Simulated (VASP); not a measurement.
```
CELL_PARAMETERS angstrom
      4.83140     0.00000     0.00000
     -2.41570     4.18412     0.00000
      0.00000     0.00000     8.15887
ATOMIC_POSITIONS crystal
  Ba 0.00000 0.00000 0.00000
  Cd 0.66667 0.33333 0.63284
  Cd 0.33333 0.66667 0.36716
  Sb 0.66667 0.33333 0.26539
  Sb 0.33333 0.66667 0.73461
```

Calculation: PBE GGA, VASP's PBE PAW potentials (set 64) (plane waves; VASP 6.6.1). Numerical set-up: 400 eV cut-off, 7×7×4 Γ-centred mesh, Gaussian smearing of 0.50 eV, potentials Ba_sv Cd Sb.

### Question
What does the run give for the energy per atom (σ→0), largest force?

### Answer

```yaml
energy per atom (σ→0): -277.9 kJ/mol of atoms
largest_force: 0.089 eV/Å
```

Only differences to runs with the same potentials and settings are physical.

The structure comes from a computed database's BaCd2Sb2 entry (P-3m1); how it stands against other phases isn't given here. The cell was not relaxed at this level. The run is one of a series of settings (ISMEAR = 0, SIGMA = 0.5 against the base run), some of them coarse on purpose.
